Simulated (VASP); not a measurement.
These are r2SCAN meta-GGA with spin-orbit coupling, VASP's PBE PAW potentials (set 64) (plane waves; VASP) values and carry that method's errors.

VASP input:

POSCAR:
```
PbBrF
1
    4.1865538224     0.0000000000     0.0000000000
    0.0000000000     4.1865538224     0.0000000000
    0.0000000000     0.0000000000     7.6590218865
Pb Br F
2 2 2
Direct
  0.0000000000   0.5000000000   0.8094853765
  0.5000000000   0.0000000000   0.1905146235
  0.5000000000   0.0000000000   0.6522098903
  0.0000000000   0.5000000000   0.3477901097
  0.5000000000   0.5000000000   0.0000000000
  0.0000000000   0.0000000000   0.0000000000
```

KPOINTS_OPT:
```
k-points along high-symmetry lines
5
Line-mode
Reciprocal
  0.000000   0.000000   0.000000 ! GAMMA
  0.000000   0.500000   0.000000 ! X

  0.000000   0.500000   0.000000 ! X
  0.500000   0.500000   0.000000 ! M

  0.500000   0.500000   0.000000 ! M
  0.000000   0.000000   0.000000 ! GAMMA

  0.000000   0.000000   0.000000 ! GAMMA
  0.000000   0.000000   0.500000 ! Z

  0.000000   0.000000   0.500000 ! Z
  0.000000   0.500000   0.500000 ! R

  0.000000   0.500000   0.500000 ! R
  0.500000   0.500000   0.500000 ! A

  0.500000   0.500000   0.500000 ! A
  0.000000   0.000000   0.500000 ! Z

  0.000000   0.500000   0.000000 ! X
  0.000000   0.500000   0.500000 ! R

  0.500000   0.500000   0.000000 ! M
  0.500000   0.500000   0.500000 ! A
```

**KPOINTS**
```
Automatic
0
G
 5 5 3
```

### INCAR
```
SYSTEM = PbBrF
PREC = Accurate
ENCUT = 520
EDIFF = 1E-6
NELM = 100
ALGO = Normal
LREAL = .FALSE.
LASPH = .TRUE.
ISMEAR = 0
SIGMA = 0.05
METAGGA = R2SCAN
LMIXTAU = .TRUE.
LMAXMIX = 4
LWAVE = .FALSE.
LCHARG = .FALSE.
LSORBIT = .TRUE.
MAGMOM = 0 0 0 0 0 0 0 0 0 0 0 0 0 0 0 0 0 0
GGA_COMPAT = .FALSE.
```

POTCAR, in this order: Pb_d Br F (PBE.64 set). Program: vasp_ncl.

The run wrote:

**OSZICAR**
```
       N       E                     dE             d eps       ncg     rms          rms(c)
DAV:   1     0.605305702101E+03    0.60531E+03   -0.26322E+04  1584   0.186E+03
DAV:   2    -0.327619483911E+02   -0.63807E+03   -0.61328E+03  1648   0.512E+02
DAV:   3    -0.163987139711E+03   -0.13123E+03   -0.12441E+03  2024   0.252E+02
DAV:   4    -0.173224291827E+03   -0.92372E+01   -0.91269E+01  2088   0.687E+01
DAV:   5    -0.173507879894E+03   -0.28359E+00   -0.28254E+00  2158   0.125E+01    0.768E+00
DAV:   6    -0.154859379876E+03    0.18649E+02   -0.73139E+00  2334   0.371E+01    0.308E+00
DAV:   7    -0.156630633077E+03   -0.17713E+01   -0.28434E+00  1786   0.109E+01    0.213E+00
DAV:   8    -0.158876678939E+03   -0.22460E+01   -0.14380E+00  1724   0.900E+00    0.140E+00
DAV:   9    -0.156335089932E+03    0.25416E+01   -0.75777E-01  1662   0.703E+00    0.491E-01
DAV:  10    -0.156955865216E+03   -0.62078E+00   -0.40429E-01  1716   0.497E+00    0.366E-01
DAV:  11    -0.157047824950E+03   -0.91960E-01   -0.10626E-01  1728   0.253E+00    0.352E-01
DAV:  12    -0.157022309403E+03    0.25516E-01   -0.27249E-02  2012   0.139E+00    0.202E-01
DAV:  13    -0.156989096322E+03    0.33213E-01   -0.74143E-02  1624   0.241E+00    0.253E-01
DAV:  14    -0.157057911438E+03   -0.68815E-01   -0.15132E-02  1622   0.101E+00    0.159E-01
DAV:  15    -0.157063225408E+03   -0.53140E-02   -0.74663E-03  1974   0.689E-01    0.573E-02
DAV:  16    -0.157064903894E+03   -0.16785E-02   -0.76332E-04  1940   0.253E-01    0.326E-02
DAV:  17    -0.157065296365E+03   -0.39247E-03   -0.71173E-04  1740   0.175E-01    0.368E-02
DAV:  18    -0.157065280437E+03    0.15929E-04   -0.15337E-04  2192   0.120E-01    0.745E-03
DAV:  19    -0.157065251524E+03    0.28912E-04   -0.25120E-05  1866   0.370E-02    0.738E-03
DAV:  20    -0.157065288964E+03   -0.37440E-04   -0.14475E-05  1728   0.334E-02    0.480E-03
DAV:  21    -0.157065290706E+03   -0.17418E-05   -0.42091E-06  1760   0.148E-02    0.703E-04
DAV:  22    -0.157065290851E+03   -0.14525E-06   -0.24560E-07  1120   0.512E-03
   1 F= -.15706529E+03 E0= -.15706529E+03  d E =-.202154E-13  mag=    -0.0000    -0.0000    -0.0000
       N       E                     dE             ncg
       N       E                     dE             ncg
       N       E                     dE             ncg
       N       E                     dE             ncg
```

File OUTCAR:
```
------------------------ aborting loop because EDIFF is reached ----------------------------------------
  FORCE on cell =-STRESS in cart. coord.  units (eV):
  Direction    XX          YY          ZZ          XY          YZ          ZX
  --------------------------------------------------------------------------------------
  Total       -0.0656260     -0.0656260      0.1153850      0.0000000      0.0000000      0.0000000
  in kB       -0.7832488     -0.7832488      1.3771243      0.0000000      0.0000000      0.0000000
  external PRESSURE =      -0.0631244 kB  Pullay stress =       0.0000000 kB
  volume of cell :      134.24
      direct lattice vectors                 reciprocal lattice vectors
     4.186553822  0.000000000  0.000000000     0.238859941  0.000000000  0.000000000
     0.000000000  4.186553822  0.000000000     0.000000000  0.238859941  0.000000000
     0.000000000  0.000000000  7.659021886     0.000000000  0.000000000  0.130564975
 POSITION                                       TOTAL-FORCE (eV/Angst)
 -----------------------------------------------------------------------------------
      0.00000      2.09328      6.19987         0.000000      0.000000      0.004576
      2.09328      0.00000      1.45916         0.000000      0.000000     -0.004576
      2.09328      0.00000      4.99529        -0.000000      0.000000      0.003669
      0.00000      2.09328      2.66373         0.000000      0.000000     -0.003669
      2.09328      2.09328      0.00000         0.000000      0.000000      0.000000
      0.00000      0.00000      0.00000         0.000000     -0.000000      0.000000
 -----------------------------------------------------------------------------------
    total drift:                                0.000000     -0.000000     -0.000000
  FREE ENERGIE OF THE ION-ELECTRON SYSTEM (eV)
  ---------------------------------------------------
  free  energy   TOTEN  =      -157.0652908515 eV

  energy  without entropy=     -157.0652908515  energy(sigma->0) =     -157.06529085

 Ion:    1  E_soc:     -0.5791428

 Ion:    2  E_soc:     -0.5791428

 Ion:    3  E_soc:     -0.0547608

 Ion:    4  E_soc:     -0.0547608

 Ion:    5  E_soc:     -0.0007320

 Ion:    6  E_soc:     -0.0007320
```
(Selected blocks of OUTCAR.)

File OUTCAR:
```
 val. band max:        2.4860084631   @ k =   0.0000   0.0000   0.3333

 cond. band min:       5.4822237344   @ k =   0.0000   0.0000   0.3333


 Fermi energy:         2.7326858445

 k-point     1 :       0.0000    0.0000    0.0000
  band No.  band energies     occupation
      1     -20.9460      1.00000
      2     -20.9460      1.00000
      3     -20.5932      1.00000
      4     -20.5932      1.00000
      5     -15.0856      1.00000
      6     -15.0856      1.00000
      7     -15.0732      1.00000
      8     -15.0732      1.00000
      9     -15.0675      1.00000
     10     -15.0675      1.00000
     11     -15.0103      1.00000
     12     -15.0103      1.00000
     13     -12.5344      1.00000
     14     -12.5344      1.00000
     15     -12.5303      1.00000
     16     -12.5303      1.00000
     17     -12.5197      1.00000
     18     -12.5197      1.00000
     19     -12.4885      1.00000
     20     -12.4885      1.00000
     21     -12.4645      1.00000
     22     -12.4645      1.00000
     23     -12.4194      1.00000
     24     -12.4194      1.00000
     25     -11.5686      1.00000
     26     -11.5686      1.00000
     27     -11.0909      1.00000
     28     -11.0909      1.00000
     29      -4.5832      1.00000
     30      -4.5832      1.00000
     31      -3.2397      1.00000
     32      -3.2397      1.00000
     33      -2.0487      1.00000
     34      -2.0487      1.00000
     35      -1.9495      1.00000
     36      -1.9495      1.00000
     37      -0.8857      1.00000
     38      -0.8857      1.00000
     39      -0.6735      1.00000
     40      -0.6735      1.00000
     41      -0.5884      1.00000
     42      -0.5884      1.00000
     43       0.1176      1.00000
     44       0.1176      1.00000
     45       0.5705      1.00000
     46       0.5705      1.00000
     47       0.9253      1.00000
     48       0.9253      1.00000
     49       1.1758      1.00000
     50       1.1758      1.00000
     51       1.2642      1.00000
...
```

The structure comes from a computed database's PbBrF entry (P4/nmm); how it stands against other phases isn't given here. It was relaxed first. The band edges printed in OUTCAR are those of the 5×5×3 mesh, which misses Z; with the path's k-points included, the gap is direct at Z and smaller, 2.72 eV.
